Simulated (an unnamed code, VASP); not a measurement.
# Cross-check of WSeS between VASP and the unnamed code, part 2 of 3

Wanted: the spread between two codes on one cell, functional and k mesh. The cell is taken from a series of runs on this material, whose earlier steps may have relaxed, scaled, displaced or heated it; both programs get it as it stands.

VASP 6.6.1 and the unnamed code.

So far: Starting point; the unnamed code: zone-centre phonons, PBEsol, pair 1.

### 3. VASP: zone-centre phonons, PBEsol, pair 1

Level of this step: PBEsol, no spin polarisation; plane waves and PAW (W, S, Se) (VASP).

The same cell, functional and mesh now go to VASP, with its own data sets.

Lines of VASP's logs that name or quote its potential files are left out.

Input file INCAR:

```
SYSTEM = WSeS
PREC = Accurate
ENCUT = 600
EDIFF = 1E-08
NELM = 120
ISMEAR = 0
SIGMA = 0.01
LREAL = .FALSE.
ALGO = Normal
GGA = PS
NBANDS = 15
LASPH = .TRUE.
LORBIT = 11
LWAVE = .FALSE.
LCHARG = .FALSE.
ISIF = 2
IBRION = 8
GGA_COMPAT = .FALSE.
EFERMI = MIDGAP
NELMDL = -8
KPAR = 2
```

Input file POSCAR:

```
WSeS
1.0
    3.3352760672      0.0000000000      0.0000000000
   -1.6676380336      2.7773401950      0.0000000000
    0.0000000000      0.0000000000     30.4000000000
W S Se
1 1 1
Direct
    0.3315806811      0.6631613622      0.3297427123
    0.6676492548      0.3352985097      0.3794013519
    0.6674367307      0.3348734614      0.2744085673
```

Input file KPOINTS:

```
Automatic mesh
0
Gamma
12 12 1
0 0 0
```

The projector-augmented-wave data sets are W, S and Se (PBE family, release 64).

Command:

```console
mpirun -np 2 vasp_std
```

Numbers of over 12 decimals in the logs are rounded to 6 here.

What it wrote:

```text
[banner, memory and clock lines left out]
running    2 mpi-ranks, on    1 nodes
 distrk:  each k-point on    1 cores,    2 groups
 distr:  one band on    1 cores,    1 groups

 POSCAR found type information on POSCAR W S Se
 POSCAR found :  3 types and       3 ions
|                                                                             |
|               ----> ADVICE to this user running VASP <----                  |
|                                                                             |
|     You enforced a specific xc type in the INCAR file but a different       |
|     [... a line on the potential file left out ...]
|     I HOPE YOU KNOW WHAT YOU ARE DOING!                                     |
|                                                                             |

 LDA part: xc-table for (Slater+PW92), standard interpolation
 POSCAR, INCAR and KPOINTS ok, starting setup
 FFT: planning ... GRIDC
 FFT: planning ... GRID_SOFT
 FFT: planning ... GRID
 WAVECAR not read
 entering main loop
       N       E                     dE             d eps       ncg     rms          rms(c)
DAV:   1     0.142530089774E+03    0.14253E+03   -0.60309E+03  1290   0.942E+02
DAV:   2    -0.636927399042E+01   -0.14890E+03   -0.13820E+03  2242   0.159E+02
DAV:   3    -0.250548595645E+02   -0.18686E+02   -0.18519E+02  1850   0.724E+01
DAV:   4    -0.254699772509E+02   -0.41512E+00   -0.41319E+00  1714   0.134E+01
DAV:   5    -0.254788604574E+02   -0.88832E-02   -0.88797E-02  1754   0.184E+00
DAV:   6    -0.254792062216E+02   -0.34576E-03   -0.34575E-03  1764   0.377E-01
DAV:   7    -0.254792219585E+02   -0.15737E-04   -0.15736E-04  1819   0.752E-02
DAV:   8    -0.254792228183E+02   -0.85977E-06   -0.85967E-06  1798   0.173E-02    0.248E+01
DAV:   9    -0.244391555919E+02    0.10401E+01   -0.28590E+00  1949   0.124E+01    0.102E+01
DAV:  10    -0.243005868929E+02    0.13857E+00   -0.10774E+00  1717   0.815E+00    0.551E+00
DAV:  11    -0.242197489416E+02    0.80838E-01   -0.16019E-01  1654   0.350E+00    0.757E-01
DAV:  12    -0.242188093881E+02    0.93955E-03   -0.28296E-02  1836   0.112E+00    0.332E-01
DAV:  13    -0.242173660086E+02    0.14434E-02   -0.52843E-03  1752   0.536E-01    0.173E-01
DAV:  14    -0.242173372438E+02    0.28765E-04   -0.59258E-04  1815   0.195E-01    0.701E-02
[...]
DAV:  24    -0.242177529834E+02   -0.48734E-05   -0.10209E-07  1654   0.902E-04    0.321E-04
DAV:  25    -0.242177553665E+02   -0.23831E-05   -0.60240E-08  1677   0.602E-04    0.129E-04
DAV:  26    -0.242177566400E+02   -0.12735E-05   -0.17808E-08  1546   0.454E-04    0.162E-04
DAV:  27    -0.242177571404E+02   -0.50043E-06   -0.57562E-09  1495   0.232E-04    0.111E-04
DAV:  28    -0.242177573091E+02   -0.16869E-06    0.69141E-11  1471   0.897E-05    0.413E-05
DAV:  29    -0.242177573846E+02   -0.75509E-07    0.29766E-10  1331   0.649E-05    0.335E-05
DAV:  30    -0.242177574149E+02   -0.30285E-07    0.56091E-10  1212   0.416E-05    0.110E-05
DAV:  31    -0.242177574215E+02   -0.65884E-08    0.67924E-10  1303   0.200E-05
   1 F= -.24217757E+02 E0= -.24217757E+02  d E =0.000000E+00
 Linear response reoptimize wavefunctions to high precision
DAV:   1    -0.242177574230E+02   -0.14877E-08    0.69670E-10  1296   0.131E-05
DAV:   2    -0.242177574230E+02    0.11823E-10    0.70686E-10  1380   0.471E-06
 Linear response DOF=           9
 Linear response progress:
  Degree of freedom:   1/  9
       N       E                     dE             d eps       ncg     rms          rms(c)
RMM:   1    -0.114594562854E+00   -0.11459E+00   -0.10240E-01  4095   0.176E+00
RMM:   2    -0.109970218032E+00    0.46243E-02   -0.33269E-03  3450   0.359E-01    0.172E-01
RMM:   3    -0.109475269566E+00    0.49495E-03   -0.29706E-04  3526   0.922E-02    0.103E-01
RMM:   4    -0.109325751328E+00    0.14952E-03   -0.34542E-04  3446   0.110E-01    0.130E-02
RMM:   5    -0.109359856889E+00   -0.34106E-04   -0.53362E-06  3909   0.153E-02    0.359E-03
RMM:   6    -0.109368730429E+00   -0.88735E-05   -0.24889E-07  3932   0.315E-03    0.603E-04
[...]
RMM:  12    -0.149286270183E+00   -0.33298E-07    0.13914E-08  2364   0.100E-04    0.389E-05
RMM:  13    -0.149286318206E+00   -0.48023E-07    0.44658E-08  2418   0.103E-04    0.162E-05
RMM:  14    -0.149286372860E+00   -0.54654E-07    0.75905E-08  2502   0.628E-05    0.121E-05
RMM:  15    -0.149286353574E+00    0.19286E-07    0.87516E-09  2579   0.680E-05    0.805E-06
RMM:  16    -0.149286364044E+00   -0.10471E-07   -0.47985E-10  2549   0.235E-05    0.360E-06
RMM:  17    -0.149286355390E+00    0.86545E-08   -0.94725E-09  2524   0.274E-05    0.199E-06
 first order change of Fermi-energy   0.11144E+01
 force on displaced ion       1 direction 3 :   0.000  -0.104 -29.957
 Linear response progress:
  Degree of freedom:   4/  9
       N       E                     dE             d eps       ncg     rms          rms(c)
RMM:   1    -0.962509891961E-01   -0.96251E-01    0.17100E-02  5400   0.210E+00
RMM:   2    -0.948119432322E-01    0.14390E-02   -0.23922E-03  3558   0.384E-01    0.135E-01
RMM:   3    -0.950008641938E-01   -0.18892E-03   -0.12554E-04  3636   0.712E-02    0.776E-02
RMM:   4    -0.952698713012E-01   -0.26901E-03   -0.80210E-05  3775   0.461E-02    0.147E-02
RMM:   5    -0.952153047839E-01    0.54567E-04   -0.34130E-06  3985   0.107E-02    0.536E-03
[...]
Linear response progress:
  Degree of freedom:   6/  9
       N       E                     dE             d eps       ncg     rms          rms(c)
RMM:   1    -0.156561121550E+00   -0.15656E+00    0.23108E-02  3076   0.214E+00
RMM:   2    -0.153218986391E+00    0.33421E-02   -0.32360E-03  2085   0.415E-01    0.332E-01
RMM:   3    -0.153098948764E+00    0.12004E-03   -0.40797E-04  2182   0.124E-01    0.241E-01
RMM:   4    -0.153239975262E+00   -0.14103E-03   -0.27480E-04  2141   0.758E-02    0.460E-02
RMM:   5    -0.153207167682E+00    0.32808E-04   -0.11073E-04  2142   0.523E-02    0.159E-02
RMM:   6    -0.153208794008E+00   -0.16263E-05   -0.36828E-06  2169   0.117E-02    0.420E-03
RMM:   7    -0.153208062833E+00    0.73118E-06   -0.47170E-07  2321   0.365E-03    0.189E-03
RMM:   8    -0.153210454509E+00   -0.23917E-05   -0.14452E-08  2329   0.710E-04    0.138E-03
RMM:   9    -0.153216703439E+00   -0.62489E-05   -0.28564E-08  2166   0.767E-04    0.214E-04
RMM:  10    -0.153219658758E+00   -0.29553E-05   -0.18067E-08  2293   0.433E-04    0.508E-04
RMM:  11    -0.153222623561E+00   -0.29648E-05   -0.50654E-08  2396   0.548E-04    0.130E-04
RMM:  12    -0.153223898027E+00   -0.12745E-05    0.18259E-08  2470   0.229E-04    0.124E-04
RMM:  13    -0.153224653437E+00   -0.75541E-06   -0.18602E-07  2468   0.213E-04    0.534E-05
RMM:  14    -0.153224559945E+00    0.93492E-07    0.23365E-09  2496   0.845E-05    0.254E-05
RMM:  15    -0.153224620827E+00   -0.60883E-07   -0.13183E-07  2562   0.979E-05    0.900E-06
RMM:  16    -0.153224670264E+00   -0.49437E-07   -0.13455E-07  2460   0.311E-05    0.143E-05
RMM:  17    -0.153224704096E+00   -0.33832E-07   -0.12649E-08  2529   0.363E-05    0.406E-06
RMM:  18    -0.153224697402E+00    0.66941E-08   -0.56175E-09  2398   0.137E-05    0.219E-06
 first order change of Fermi-energy  -0.23064E+00
 force on displaced ion       2 direction 3 :   0.000  -0.663 -17.347
 Linear response progress:
  Degree of freedom:   7/  9
       N       E                     dE             d eps       ncg     rms          rms(c)
RMM:   1    -0.713539228293E-01   -0.71354E-01    0.41644E-02  5305   0.150E+00
RMM:   2    -0.704563839873E-01    0.89754E-03   -0.18851E-03  3640   0.300E-01    0.964E-02
RMM:   3    -0.705442292701E-01   -0.87845E-04   -0.78522E-05  3673   0.488E-02    0.577E-02
RMM:   4    -0.706944054120E-01   -0.15018E-03   -0.33251E-05  3783   0.332E-02    0.730E-03
RMM:   5    -0.706579426734E-01    0.36463E-04   -0.13503E-06  3843   0.692E-03    0.211E-03
RMM:   6    -0.706475436042E-01    0.10399E-04   -0.12821E-07  4008   0.190E-03    0.589E-04
RMM:   7    -0.706509759080E-01   -0.34323E-05   -0.20284E-08  3819   0.791E-04    0.157E-04
RMM:   8    -0.706505389237E-01    0.43698E-06    0.10646E-08  4083   0.171E-04    0.417E-05
RMM:   9    -0.706503016938E-01    0.23723E-06    0.12538E-08  4104   0.425E-05    0.185E-05
RMM:  10    -0.706501283835E-01    0.17331E-06    0.45278E-09  3862   0.276E-05    0.343E-06
RMM:  11    -0.706501324240E-01   -0.40405E-08    0.11153E-09  4182   0.791E-06    0.277E-06
 first order change of Fermi-energy  -0.33655E-03
 force on displaced ion       3 direction 1 :  -8.774  -0.001   0.001
 Linear response progress:
  Degree of freedom:   8/  9
       N       E                     dE             d eps       ncg     rms          rms(c)
RMM:   1    -0.702226515183E-01   -0.70223E-01    0.36931E-02  3030   0.149E+00
RMM:   2    -0.692129267702E-01    0.10097E-02   -0.18247E-03  2098   0.293E-01    0.950E-02
RMM:   3    -0.692930578089E-01   -0.80131E-04   -0.70382E-05  2138   0.459E-02    0.573E-02
RMM:   4    -0.694332943800E-01   -0.14024E-03   -0.31006E-05  2205   0.320E-02    0.774E-03
RMM:   5    -0.694144790684E-01    0.18815E-04   -0.98021E-07  2286   0.644E-03    0.442E-03
RMM:   6    -0.693909229589E-01    0.23556E-04   -0.55094E-07  2179   0.364E-03    0.680E-04
RMM:   7    -0.693910288111E-01   -0.10585E-06   -0.42369E-08  2365   0.666E-04    0.298E-04
RMM:   8    -0.693928369280E-01   -0.18081E-05    0.20300E-10  2149   0.363E-04    0.836E-05
RMM:   9    -0.693926291302E-01    0.20780E-06   -0.32835E-09  2400   0.916E-05    0.242E-05
RMM:  10    -0.693923814039E-01    0.24773E-06   -0.14165E-09  2244   0.316E-05    0.851E-06
RMM:  11    -0.693923593829E-01    0.22021E-07    0.73975E-11  2388   0.110E-05    0.219E-06
RMM:  12    -0.693923595018E-01   -0.11890E-09   -0.85114E-09  2160   0.598E-06    0.108E-06
 first order change of Fermi-energy   0.32947E-01
 force on displaced ion       3 direction 2 :  -0.000  -9.187   0.558
 Linear response progress:
  Degree of freedom:   9/  9
       N       E                     dE             d eps       ncg     rms          rms(c)
RMM:   1    -0.131515613017E+00   -0.13152E+00    0.70183E-02  3022   0.157E+00
RMM:   2    -0.130037965672E+00    0.14776E-02   -0.29042E-03  2072   0.358E-01    0.266E-01
RMM:   3    -0.129881250441E+00    0.15672E-03   -0.33068E-04  2193   0.107E-01    0.210E-01
RMM:   4    -0.129936626542E+00   -0.55376E-04   -0.29894E-04  2175   0.768E-02    0.436E-02
RMM:   5    -0.129910628482E+00    0.25998E-04   -0.85833E-05  2114   0.467E-02    0.118E-02
RMM:   6    -0.129914992199E+00   -0.43637E-05   -0.50225E-06  2234   0.139E-02    0.244E-03
RMM:   7    -0.129917264629E+00   -0.22724E-05   -0.14674E-07  2248   0.279E-03    0.108E-03
RMM:   8    -0.129920218076E+00   -0.29534E-05    0.48939E-09  2294   0.765E-04    0.666E-04
RMM:   9    -0.129926353657E+00   -0.61356E-05   -0.52205E-08  2140   0.110E-03    0.320E-04
RMM:  10    -0.129932392837E+00   -0.60392E-05    0.32271E-09  2400   0.970E-04    0.200E-04
RMM:  11    -0.129934376506E+00   -0.19837E-05   -0.37096E-08  2492   0.510E-04    0.998E-05
RMM:  12    -0.129935545490E+00   -0.11690E-05    0.44904E-08  2466   0.340E-04    0.570E-05
RMM:  13    -0.129935713064E+00   -0.16757E-06   -0.17319E-07  2528   0.325E-04    0.362E-05
RMM:  14    -0.129935772302E+00   -0.59238E-07    0.11295E-07  2546   0.112E-04    0.200E-05
RMM:  15    -0.129935837214E+00   -0.64913E-07   -0.21881E-09  2538   0.710E-05    0.959E-06
RMM:  16    -0.129935857626E+00   -0.20411E-07    0.18045E-09  2561   0.635E-05    0.609E-06
RMM:  17    -0.129935895653E+00   -0.38028E-07    0.66513E-08  2455   0.251E-05    0.249E-06
RMM:  18    -0.129935890576E+00    0.50770E-08    0.39801E-08  2236   0.861E-06    0.186E-06
 first order change of Fermi-energy  -0.88404E+00
 force on displaced ion       3 direction 3 :   0.000   0.561 -16.692
 Linear response finished
```

From OUTCAR (step 3):

```text
ion  position               nearest neighbor table
   1  0.332  0.663  0.330-   2 2.40   2 2.43   2 2.43   3 2.51   3 2.54   3 2.54
   2  0.668  0.335  0.379-   1 2.40   1 2.43   1 2.43
   3  0.667  0.335  0.274-   1 2.51   1 2.54   1 2.54

  LATTYP: Found a base centered orthorhombic cell.
 ALAT       =     3.3352760672
 B/A-ratio  =     1.6654334688
 C/A-ratio  =     9.1146877762

 Subroutine GETGRP returns: Found  2 space group operations
 (whereof  2 operations were pure point group operations)

The static configuration has the point symmetry C_1h.

 Found     43 irreducible k-points:

   k-points           NKPTS =     43   k-points in BZ     NKDIM =     43   number of bands    NBANDS=     15

   dimension x,y,z NGX =    28 NGY =   28 NGZ =  250
   dimension x,y,z NGXF=    56 NGYF=   56 NGZF=  500

   ENCUT  =  600.0 eV  44.10 Ry    6.64 a.u.   6.66  6.47 60.72*2*pi/ulx,y,z

   NELECT =      18.0000    total number of electrons

 k-points in reciprocal lattice and weights: Automatic mesh
   0.00000000  0.00000000  0.00000000       0.007
   0.08333333 -0.00000000  0.00000000       0.028
   0.16666667  0.00000000  0.00000000       0.028
   0.25000000  0.00000000  0.00000000       0.028
   0.33333333  0.00000000  0.00000000       0.028
   0.41666667  0.00000000  0.00000000       0.028
   0.50000000  0.00000000  0.00000000       0.014
   0.00000000  0.08333333  0.00000000       0.014
   0.08333333  0.08333333  0.00000000       0.028
[...]
0.16666667  0.41666667  0.00000000       0.014
   0.00000000  0.50000000  0.00000000       0.007

 average (electrostatic) potential at core
       1 -48.7053       2 -94.7200       3 -61.3483

  Total       -2.9126973     -0.7797102     -0.0900606      0.0000000     -0.0004517      0.0000000
  in kB      -16.5718688     -4.4361817     -0.5124021      0.0000000     -0.0025698      0.0000000
  external PRESSURE =      -7.1734842 kB  Pullay stress =       0.0000000 kB

  energy-cutoff  :      600.00
  volume of cell :      281.60
      direct lattice vectors                 reciprocal lattice vectors
     3.335276067  0.000000000  0.000000000     0.299825256  0.180028360  0.000000000
    -1.667638034  2.777340195  0.000000000     0.000000000  0.360056720  0.000000000
     0.000000000  0.000000000 30.400000000     0.000000000  0.000000000  0.032894737

 POSITION                                       TOTAL-FORCE (eV/Angst)
 -----------------------------------------------------------------------------------
      0.00000      1.84182     10.02418         0.000000     -0.001827      0.012929
      1.66764      0.93124     11.53380        -0.000000      0.000794     -0.032875
      1.66764      0.93006      8.34202         0.000000      0.001033      0.019945
 -----------------------------------------------------------------------------------
    total drift:                                0.000000      0.000197     -0.000096

 Eigenvectors and eigenvalues of the dynamical matrix
 ----------------------------------------------------

   1 f  =   12.402062 THz    77.924453 2PiTHz  413.688257 cm-1    51.290784 meV
             X         Y         Z           dx          dy          dz
      0.000000  1.841825 10.024178    -0.000000   -0.038514   -0.398572
      1.667638  0.931238 11.533801     0.000000    0.091735    0.911312
      1.667638  0.930058  8.342020     0.000000    0.000460    0.027437

   2 f  =    9.852131 THz    61.902764 2PiTHz  328.631710 cm-1    40.745121 meV
             X         Y         Z           dx          dy          dz
      0.000000  1.841825 10.024178    -0.000000   -0.463167    0.051382
      1.667638  0.931238 11.533801     0.000000    0.866821   -0.083685
      1.667638  0.930058  8.342020    -0.000000    0.154375   -0.024942

   3 f  =    9.610127 THz    60.382208 2PiTHz  320.559327 cm-1    39.744273 meV
             X         Y         Z           dx          dy          dz
      0.000000  1.841825 10.024178     0.461716   -0.000000    0.000000
      1.667638  0.931238 11.533801    -0.874733    0.000000   -0.000000
      1.667638  0.930058  8.342020    -0.147174    0.000000    0.000000

   4 f  =    8.402480 THz    52.794337 2PiTHz  280.276553 cm-1    34.749848 meV
             X         Y         Z           dx          dy          dz
      0.000000  1.841825 10.024178    -0.000000   -0.014401    0.462160
      1.667638  0.931238 11.533801    -0.000000   -0.046482    0.231856
      1.667638  0.930058  8.342020     0.000000    0.051838   -0.852992

   5 f  =    6.062041 THz    38.088930 2PiTHz  202.207938 cm-1    25.070578 meV
             X         Y         Z           dx          dy          dz
      0.000000  1.841825 10.024178    -0.000000   -0.400405   -0.037827
      1.667638  0.931238 11.533801    -0.000000   -0.359611    0.000591
      1.667638  0.930058  8.342020     0.000000    0.840040    0.057073

   6 f  =    5.949893 THz    37.384278 2PiTHz  198.467053 cm-1    24.606767 meV
             X         Y         Z           dx          dy          dz
      0.000000  1.841825 10.024178     0.404081   -0.000000   -0.000000
      1.667638  0.931238 11.533801     0.355120   -0.000000   -0.000000
      1.667638  0.930058  8.342020    -0.842976    0.000000   -0.000000

   7 f/i=    0.000438 THz     0.002750 2PiTHz    0.014599 cm-1     0.001810 meV
             X         Y         Z           dx          dy          dz
      0.000000  1.841825 10.024178     0.789643    0.000000    0.000000
      1.667638  0.931238 11.533801     0.329745    0.000000    0.000000
      1.667638  0.930058  8.342020     0.517428    0.000000    0.000000

   8 f/i=    0.001066 THz     0.006696 2PiTHz    0.035549 cm-1     0.004408 meV
             X         Y         Z           dx          dy          dz
      0.000000  1.841825 10.024178    -0.000000    0.166649   -0.771831
      1.667638  0.931238 11.533801    -0.000000    0.069690   -0.322368
      1.667638  0.930058  8.342020    -0.000000    0.109101   -0.505791

   9 f/i=    0.001489 THz     0.009353 2PiTHz    0.049656 cm-1     0.006157 meV
             X         Y         Z           dx          dy          dz
      0.000000  1.841825 10.024178     0.000000   -0.771810   -0.166598
      1.667638  0.931238 11.533801     0.000000   -0.322286   -0.069493
      1.667638  0.930058  8.342020     0.000000   -0.505876   -0.109304

 ELASTIC MODULI CONTR FROM IONIC RELAXATION (kBar)
 Direction    XX          YY          ZZ          XY          YZ          ZX
 --------------------------------------------------------------------------------
 XX         -95.7904    -60.8844   -212.3032     -0.0000      2.3679      0.0000
 YY         -60.8844    -90.1367   -199.7954     -0.0000     -3.7101      0.0000
 ZZ        -212.3032   -199.7954   -553.0993     -0.0000      0.4482      0.0000
 XY          -0.0000     -0.0000     -0.0000     -4.5768     -0.0000      4.7357
 YZ           2.3679     -3.7101      0.4482     -0.0000   -279.6504      0.0000
 ZX           0.0000      0.0000      0.0000      4.7357      0.0000   -243.2979
 --------------------------------------------------------------------------------
```

### 4. Comparison

Known differences besides the potentials themselves: fixed occupations in the unnamed code, narrow Gaussian smearing in VASP; the unnamed code cuts the interaction across the vacuum, VASP repeats the sheet without a dipole correction; the data sets hold 36 valence electrons in the unnamed code (on its PAW soft_1 files) and 18 in VASP; the cutoff is 420 eV in the unnamed code and 600 eV in VASP; the unnamed code makes its cores anew for this functional, VASP keeps those of its PBE data sets. Total energies have different zeros and are not compared.

Both answers:

```csv
quantity,unnamed code,VASP,difference
optical mode 1 (cm⁻¹),197.7,198.5,-0.39 %
optical mode 2 (cm⁻¹),201.5,202.2,-0.36 %
optical mode 3 (cm⁻¹),278.4,280.3,-0.67 %
optical mode 4 (cm⁻¹),319.0,320.6,-0.50 %
optical mode 5 (cm⁻¹),327.0,328.6,-0.49 %
optical mode 6 (cm⁻¹),411.0,413.7,-0.64 %
```

Modes are paired by rising frequency, not by their patterns, so a pair may set unlike modes beside each other; they are those without the splitting of longitudinal modes. Where the cell holds vacuum, a pressure given here is an average over it and none of the material.

(Continued in part 3 of 3.)

[Lines on the potential files, build, host, timing and source positions are cut from VASP's logs without a mark.]

[Logs are printed without paths, hosts, clocks, repeated set-up lines and the standing remarks that a program may print on its own settings, such as how far it seeks lower states.]

[Hosts, paths, dates, database ids (printed as entryN), source tags and the programs' standing remarks are cut or masked in the printed files.]

[VASP runs that did not converge can be left out without a line of their own.]
